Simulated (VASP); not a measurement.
# WS2 (Tungstenite): the relaxed cell at several levels, part 2 of 4

Which functional gives the lattice of WS2 (Tungstenite) as experiment finds it, and is a dearer one worth its cost? The start is a cell from a database of measured crystal structures.

VASP 6.6.1, plane waves and PAW; the level of theory is named at each step.

So far. Step 2 (Relaxation with LDA): It ends with a largest force of 0.004 eV/Å and a pressure of -0.06 GPa. The volume lies -2.7 % from that of the database's start, part of which can be the thermal and zero-point expansion of its experiment. The conventional cell has a = 3.131 and c = 12.167 Å.

**3. Relaxation with PBEsol**

This step: PBEsol; plane waves and PAW (W, S) (VASP 6.6.1).

PBEsol restores the gradient expansion of exchange and is tuned for the cells of solids.

The input, INCAR:

```
SYSTEM = WS2
PREC = Accurate
ENCUT = 520
EDIFF = 1E-06
NELM = 100
ISMEAR = -1
SIGMA = 0.05
LREAL = .FALSE.
ALGO = Normal
GGA = PS
NBANDS = 24
LASPH = .TRUE.
LORBIT = 11
LWAVE = .FALSE.
LCHARG = .FALSE.
KPAR = 4
IBRION = 2
NSW = 60
ISIF = 3
EDIFFG = -0.01
```

The input, POSCAR:

```
WS2
1.0
    3.1532000000      0.0000000000      0.0000000000
   -1.5766000000      2.7307513032      0.0000000000
    0.0000000000      0.0000000000     12.3230000000
W S
2 4
Direct
    0.3333333333      0.6666666667      0.2500000000
    0.6666666667      0.3333333333      0.7500000000
    0.3333333333      0.6666666667      0.6225000000
    0.6666666667      0.3333333333      0.1225000000
    0.3333333333      0.6666666667      0.8775000000
    0.6666666667      0.3333333333      0.3775000000
```

The input, KPOINTS:

```
Automatic mesh
0
Gamma
10 10 3
0 0 0
```

Potentials, in the order of the species: W and S (PBE family, release 64).

The run is started by

```bash
mpirun -np 4 vasp_std
```

The log of the run:

```text
[banner, memory and clock lines left out]
running    4 mpi-ranks, on    1 nodes
 distrk:  each k-point on    1 cores,    4 groups
 distr:  one band on    1 cores,    1 groups

 POSCAR found type information on POSCAR W S
 POSCAR found :  2 types and       6 ions
 [... a notice as in an earlier step ...]

 LDA part: xc-table for (Slater+PW92), standard interpolation
 POSCAR, INCAR and KPOINTS ok, starting setup
 FFT: planning ... GRIDC
 FFT: planning ... GRID_SOFT
 FFT: planning ... GRID
 WAVECAR not read
 entering main loop
       N       E                     dE             d eps       ncg     rms          rms(c)
DAV:   1     0.183792913635E+03    0.18379E+03   -0.16239E+04  1344   0.133E+03
DAV:   2    -0.386532895246E+02   -0.22245E+03   -0.21508E+03  1856   0.286E+02
DAV:   3    -0.530550722321E+02   -0.14402E+02   -0.14314E+02  1816   0.700E+01
DAV:   4    -0.533342858833E+02   -0.27921E+00   -0.27864E+00  1824   0.110E+01
DAV:   5    -0.533405945440E+02   -0.63087E-02   -0.63060E-02  1848   0.148E+00    0.408E+01
DAV:   6    -0.510911280433E+02    0.22495E+01   -0.97934E+00  2000   0.156E+01    0.183E+01
DAV:   7    -0.507997292950E+02    0.29140E+00   -0.33836E+00  1800   0.104E+01    0.893E+00
DAV:   8    -0.506649835840E+02    0.13475E+00   -0.47130E-01  1880   0.442E+00    0.136E+00
DAV:   9    -0.506598169073E+02    0.51667E-02   -0.67343E-02  1840   0.142E+00    0.577E-01
DAV:  10    -0.506581272122E+02    0.16897E-02   -0.14540E-02  1920   0.693E-01    0.347E-01
DAV:  11    -0.506580497237E+02    0.77488E-04   -0.17881E-03  1888   0.249E-01    0.125E-01
DAV:  12    -0.506580238734E+02    0.25850E-04   -0.37675E-04  1872   0.125E-01    0.576E-02
DAV:  13    -0.506580260225E+02   -0.21492E-05   -0.28718E-05  1864   0.296E-02    0.118E-02
DAV:  14    -0.506580255706E+02    0.45187E-06   -0.28901E-06  1520   0.931E-03
   1 F= -.50658026E+02 E0= -.50658025E+02  d E =-.506580E+02
 curvature:   0.00 expect dE= 0.000E+00 dE for cont linesearch  0.000E+00
 trial: gam= 0.00000 g(F)=  0.622E-02 g(S)=  0.187E-01 ort = 0.000E+00 (trialstep = 0.100E+01)
 search vector abs. value=  0.249E-01
 bond charge predicted
       N       E                     dE             d eps       ncg     rms          rms(c)
DAV:   1    -0.506731670709E+02   -0.15141E-01   -0.13993E+00  1392   0.670E+00    0.242E+00
DAV:   2    -0.506515891680E+02    0.21578E-01   -0.81421E-02  1576   0.185E+00    0.183E+00
DAV:   3    -0.506443974786E+02    0.71917E-02   -0.13049E-02  1600   0.567E-01    0.743E-01
DAV:   4    -0.506431488172E+02    0.12487E-02   -0.34058E-03  1608   0.295E-01    0.192E-01
DAV:   5    -0.506431831322E+02   -0.34315E-04   -0.19086E-04  1752   0.742E-02    0.121E-01
DAV:   6    -0.506431774590E+02    0.56732E-05   -0.95784E-05  1744   0.539E-02    0.235E-02
DAV:   7    -0.506431763891E+02    0.10700E-05   -0.58503E-06  1816   0.151E-02    0.133E-02
DAV:   8    -0.506431759798E+02    0.40928E-06   -0.14816E-06  1056   0.687E-03
   2 F= -.50643176E+02 E0= -.50643176E+02  d E =0.148496E-01
[...]
3 F= -.50662054E+02 E0= -.50662054E+02  d E =-.402878E-02
[...]
4 F= -.50663293E+02 E0= -.50663293E+02  d E =-.123870E-02
[...]
5 F= -.50663504E+02 E0= -.50663503E+02  d E =-.144922E-02
[...]
6 F= -.50664577E+02 E0= -.50664577E+02  d E =-.107362E-02
[...]
7 F= -.50667080E+02 E0= -.50667080E+02  d E =-.357667E-02
[...]
8 F= -.50669316E+02 E0= -.50669316E+02  d E =-.581264E-02
 curvature:  -6.26 expect dE=-0.203E-03 dE for cont linesearch -0.479E-04
 ZBRENT: extrapolating
 opt :   8.0728  next Energy=   -50.669382 (dE=-0.588E-02)
 bond charge predicted
       N       E                     dE             d eps       ncg     rms          rms(c)
DAV:   1    -0.506701671431E+02   -0.85035E-03   -0.15073E-01  1360   0.179E+00    0.418E-01
DAV:   2    -0.506696718970E+02    0.49525E-03   -0.81356E-03  1400   0.624E-01    0.205E-01
DAV:   3    -0.506695094246E+02    0.16247E-03   -0.27607E-04  1704   0.100E-01    0.130E-01
DAV:   4    -0.506693857320E+02    0.12369E-03   -0.49000E-04  1400   0.949E-02    0.375E-02
DAV:   5    -0.506693837529E+02    0.19791E-05   -0.23804E-05  1752   0.304E-02    0.294E-02
DAV:   6    -0.506693832083E+02    0.54460E-06   -0.94173E-07   960   0.626E-03
   9 F= -.50669383E+02 E0= -.50669383E+02  d E =-.587964E-02
 curvature:  -8.56 expect dE=-0.280E-04 dE for cont linesearch -0.139E-04
 trial: gam=-0.03172 g(F)=  0.631E-06 g(S)=  0.264E-05 ort = 0.706E-04 (trialstep = 0.219E+01)
 search vector abs. value=  0.188E-05
 reached required accuracy - stopping structural energy minimisation
```

Wall time 4 min (4 MPI ranks of AMD EPYC 7R43, shared host); peak memory 0.93 GiB; 16 min of CPU time.

From OUTCAR (step 3):

```text
 Found     28 irreducible k-points:

   NELECT =      36.0000    total number of electrons

 E-fermi :   6.4935

 k-point     1 :       0.0000    0.0000    0.0000
  band No.  band energies     occupation
    ...
     14       3.9096      2.00000
     15       3.9096      2.00000
     16       4.3535      2.00000
     17       4.8168      2.00000
     18       5.9568      1.99996
     19       8.4448      0.00000
     20       8.4448      0.00000
     21       8.4535      0.00000
     22       8.4535      0.00000
     23       8.5481      0.00000
    ...

 k-point     2 :       0.1000   -0.0000    0.0000
  band No.  band energies     occupation
    ...
     14       3.6458      2.00000
     15       3.9052      2.00000
     16       4.6405      2.00000
     17       4.8330      2.00000
     18       5.6853      2.00000
     19       8.1550      0.00000
     20       8.2939      0.00000
     21       8.3813      0.00000
     22       8.3815      0.00000
     23       8.3982      0.00000
    ...

  Total        0.0101907      0.0101907      0.0110023      0.0000000      0.0000000      0.0000000
  in kB        0.1508922      0.1508922      0.1629095      0.0000000      0.0000000      0.0000000
  external PRESSURE =       0.1548979 kB  Pullay stress =       0.0000000 kB

  energy-cutoff  :      520.00
  volume of cell :      108.20
      direct lattice vectors                 reciprocal lattice vectors
     3.142051120 -0.000000000 -0.000000000     0.318263441  0.183749483  0.000000000
    -1.571025560  2.721096090 -0.000000000     0.000000000  0.367498966  0.000000000
     0.000000000 -0.000000000 12.655778897     0.000000000  0.000000000  0.079015287

 POSITION                                       TOTAL-FORCE (eV/Angst)
 -----------------------------------------------------------------------------------
     -0.00000      1.81406      3.16394         0.000000     -0.000000     -0.000000
      1.57103      0.90703      9.49183         0.000000     -0.000000     -0.000000
     -0.00000      1.81406      7.92369        -0.000000     -0.000000      0.001809
      1.57103      0.90703      1.59580         0.000000     -0.000000      0.001809
     -0.00000      1.81406     11.05997        -0.000000      0.000000     -0.001809
      1.57103      0.90703      4.73208        -0.000000      0.000000     -0.001809
 -----------------------------------------------------------------------------------
    total drift:                               -0.000000      0.000000     -0.000000

  FREE ENERGIE OF THE ION-ELECTRON SYSTEM (eV)
  ---------------------------------------------------
  free  energy   TOTEN  =       -50.6693832083 eV

  energy  without entropy=      -50.6693829843  energy(sigma->0) =      -50.66938310

 total charge
# of ion       s       p       d       tot
------------------------------------------
    1        0.570   0.731   4.322   5.623
    2        0.570   0.731   4.322   5.623
    3        1.354   2.346   0.000   3.700
    4        1.354   2.346   0.000   3.700
    5        1.354   2.346   0.000   3.700
    6        1.354   2.346   0.000   3.700
--------------------------------------------------
tot          6.554  10.847   8.644  26.045

[... 9 parts as in an earlier step ...]

[... 5 further parts left out ...]
```

The bonds form layers, held to each other by dispersion, which PBEsol lacks, so the spacing between them is unreliable. The PAW data sets were made with PBE, which is usual practice but a small mismatch for other functionals.

Relaxation path:

| step | energy less that of the first step (eV) | largest force (eV/Å) | pressure (GPa) | volume (Å³) |
| --- | --- | --- | --- | --- |
| 1 | 0.0000 | 0.1795 | -1.29 | 106.11 |
| 2 | 0.0149 | 0.3539 | 3.41 | 103.93 |
| 3 | -0.0040 | 0.0156 | 0.13 | 105.41 |
| 4 | -0.0053 | 0.0520 | 0.16 | 105.45 |
| 5 | -0.0055 | 0.0774 | 0.18 | 105.48 |
| 6 | -0.0066 | 0.0705 | 0.16 | 105.72 |
| 7 | -0.0091 | 0.0516 | 0.09 | 106.45 |
| 8 | -0.0113 | 0.0104 | 0.01 | 107.92 |
| 9 | -0.0114 | 0.0018 | 0.02 | 108.20 |

| conventional cell, symmetrised | before | after | change |
| --- | --- | --- | --- |
| a (Å) | 3.153 | 3.142 | -0.4 % |
| b (Å) | 3.153 | 3.142 | -0.4 % |
| c (Å) | 12.323 | 12.656 | +2.7 % |
| volume (Å³/atom) | 17.68 | 18.03 | +2.0 % |

The atoms that moved most (Å, as changes of fractional coordinates times the final cell):

| atom | dx | dy | dz | length |
| --- | --- | --- | --- | --- |
| S4 | 0.000 | 0.000 | 0.045 | 0.045 |
| S3 | 0.000 | 0.000 | 0.045 | 0.045 |
| S5 | 0.000 | 0.000 | -0.045 | 0.045 |
| S6 | 0.000 | 0.000 | -0.045 | 0.045 |

Final coordinates:

```xyz
6
Lattice="3.1421 0.0000 0.0000 -1.5710 2.7211 0.0000 0.0000 0.0000 12.6558" Properties=species:S:1:pos:R:3 pbc="T T T"
W     0.0000    1.8141    3.1639
W     1.5710    0.9070    9.4918
S     0.0000    1.8141    7.9237
S     1.5710    0.9070    1.5958
S     0.0000    1.8141   11.0600
S     1.5710    0.9070    4.7321
```

This step gave:

- free energy (TOTEN): -50.6694 eV
- Fermi energy: 6.494 eV
- pressure: 0.01549 GPa
- SCF cycles over all ionic steps: 74
- gap on the k-mesh: 1.184 eV
- least direct gap on the k-mesh: 2.206 eV

It ends at 18.03 Å³/atom, +2.0 % from the start, with 0.02 GPa left. The conventional cell has a = 3.142 and c = 12.656 Å.

**4. Relaxation with PBE**

This step: PBE; plane waves and PAW (W, S) (VASP 6.6.1).

PBE, the usual starting point, adds the gradient of the density.

INCAR, as its differences from that of step 3:

```diff
@@ -9,3 +9,3 @@
 ALGO = Normal
-GGA = PS
+GGA = PE
 NBANDS = 24
```

POSCAR is that of step 3.

KPOINTS is that of step 3.

The run is started by

```bash
mpirun -np 4 vasp_std
```

The log of the run:

```text
[banner, memory and clock lines left out]
running    4 mpi-ranks, on    1 nodes
[...]
LDA part: xc-table for (Slater+PW92), standard interpolation
 POSCAR, INCAR and KPOINTS ok, starting setup
[...]
entering main loop
       N       E                     dE             d eps       ncg     rms          rms(c)
DAV:   1     0.188457574438E+03    0.18846E+03   -0.16267E+04  1344   0.133E+03
DAV:   2    -0.353252627085E+02   -0.22378E+03   -0.21644E+03  1848   0.287E+02
DAV:   3    -0.498575727392E+02   -0.14532E+02   -0.14446E+02  1816   0.703E+01
DAV:   4    -0.501407050514E+02   -0.28313E+00   -0.28257E+00  1824   0.110E+01
[...]
DAV:  12    -0.473302866576E+02   -0.23987E-04   -0.38389E-04  1872   0.123E-01    0.551E-02
DAV:  13    -0.473302943791E+02   -0.77215E-05   -0.26076E-05  1808   0.302E-02    0.175E-02
DAV:  14    -0.473302939137E+02    0.46545E-06   -0.19771E-06  1416   0.802E-03
   1 F= -.47330294E+02 E0= -.47330294E+02  d E =-.473303E+02
[... from here on, the cycles between the ionic steps are left out ...]
   2 F= -.47273473E+02 E0= -.47273473E+02  d E =0.568205E-01
   3 F= -.47354910E+02 E0= -.47354909E+02  d E =-.246158E-01
   4 F= -.47368630E+02 E0= -.47368629E+02  d E =-.137201E-01
   5 F= -.47373112E+02 E0= -.47373111E+02  d E =-.182020E-01
   6 F= -.47382932E+02 E0= -.47382932E+02  d E =-.982023E-02
   7 F= -.47406307E+02 E0= -.47406307E+02  d E =-.331951E-01
   8 F= -.47433389E+02 E0= -.47433389E+02  d E =-.602774E-01
   9 F= -.47441019E+02 E0= -.47441019E+02  d E =-.679073E-01
  10 F= -.47450093E+02 E0= -.47450093E+02  d E =-.907404E-02
  11 F= -.47450580E+02 E0= -.47450580E+02  d E =-.956079E-02
[...]
reached required accuracy - stopping structural energy minimisation
```

It took 5.6 min on 4 MPI ranks; peak memory 0.93 GiB; 22 min of CPU time.

OUTCAR, selected parts (step 4):

```text
  Total       -0.0368996     -0.0368996      0.0318594     -0.0000000      0.0000000      0.0000000
  in kB       -0.4690062     -0.4690062      0.4049443     -0.0000000      0.0000000      0.0000000
  external PRESSURE =      -0.1776894 kB  Pullay stress =       0.0000000 kB

 POSITION                                       TOTAL-FORCE (eV/Angst)
 -----------------------------------------------------------------------------------
     -0.00000      1.83763      3.59192         0.000000      0.000000      0.000000
      1.59143      0.91881     10.77575        -0.000000      0.000000      0.000000
     -0.00000      1.83763      9.20647        -0.000000     -0.000000     -0.003250
      1.59143      0.91881      2.02263         0.000000     -0.000000     -0.003250
     -0.00000      1.83763     12.34504        -0.000000      0.000000      0.003250
      1.59143      0.91881      5.16120         0.000000      0.000000      0.003250
 -----------------------------------------------------------------------------------
    total drift:                               -0.000000      0.000000     -0.000000

  FREE ENERGIE OF THE ION-ELECTRON SYSTEM (eV)
  ---------------------------------------------------
  free  energy   TOTEN  =       -47.4505797096 eV

  energy  without entropy=      -47.4505797063  energy(sigma->0) =      -47.45057971

[... 2 parts as in an earlier step ...]

[... 2 further parts left out ...]
[key lines of the parts left out:]
E-fermi :   4.9693
```

The bonds form layers, held to each other by dispersion, which PBE lacks, so the spacing between them is unreliable. After so large a change of volume the plane waves of the start cell no longer fit, so the final stress carries a basis-set error.

The steps of the relaxation:

| step | energy less that of the first step (eV) | largest force (eV/Å) | pressure (GPa) | volume (Å³) |
| --- | --- | --- | --- | --- |
| 1 | 0.0000 | 0.0575 | 3.69 | 106.11 |
| 2 | 0.0568 | 0.9709 | -5.71 | 112.48 |
| 3 | -0.0246 | 0.3273 | 0.09 | 108.31 |
| 4 | -0.0383 | 0.1876 | 0.04 | 109.27 |
| 5 | -0.0428 | 0.0318 | 0.01 | 110.33 |
| 6 | -0.0526 | 0.0264 | -0.03 | 110.95 |
| 7 | -0.0760 | 0.0057 | -0.04 | 112.81 |
| 8 | -0.1031 | 0.0542 | 0.24 | 116.51 |
| 9 | -0.1107 | 0.2944 | 1.73 | 123.83 |
| 10 | -0.1198 | 0.0652 | -0.41 | 126.58 |
| 11 | -0.1203 | 0.0032 | -0.02 | 126.05 |

| cell as run | before | after | change |
| --- | --- | --- | --- |
| a (Å) | 3.153 | 3.183 | +0.9 % |
| b (Å) | 3.153 | 3.183 | +0.9 % |
| c (Å) | 12.323 | 14.368 | +16.6 % |
| volume (Å³/atom) | 17.68 | 21.01 | +18.8 % |

The atoms that moved most (Å, as changes of fractional coordinates times the final cell):

| atom | dx | dy | dz | length |
| --- | --- | --- | --- | --- |
| S3 | 0.000 | 0.000 | 0.263 | 0.263 |
| S4 | 0.000 | 0.000 | 0.263 | 0.263 |
| S5 | 0.000 | 0.000 | -0.263 | 0.263 |
| S6 | 0.000 | 0.000 | -0.263 | 0.263 |

The relaxed structure:

```xyz
6
Lattice="3.1829 0.0000 0.0000 -1.5914 2.7564 0.0000 0.0000 0.0000 14.3677" Properties=species:S:1:pos:R:3 pbc="T T T"
W     0.0000    1.8376    3.5919
W     1.5914    0.9188   10.7758
S     0.0000    1.8376    9.2065
S     1.5914    0.9188    2.0226
S     0.0000    1.8376   12.3450
S     1.5914    0.9188    5.1612
```

It ends at 21.01 Å³/atom, +18.8 % from the start, with -0.02 GPa left. The conventional cell has a = 3.183 and c = 14.368 Å. That is more than most functionals err by.

(Continued in part 3 of 4.)

[Lines on the potential files, build, host, timing and source positions are cut from VASP's logs without a mark.]

[Logs are printed without paths, hosts, clocks, repeated set-up lines and the standing remarks that a program may print on its own settings, such as how far it seeks lower states.]

[Hosts, paths, dates, database ids (printed as entryN), source tags and the programs' standing remarks are cut or masked in the printed files.]

[A measured line is paired with the nearest computed mode of its activity, which favours agreement.]

[In band tables of VASP the shares of atoms and orbitals are scaled to a sum of 1 inside the atoms' spheres.]
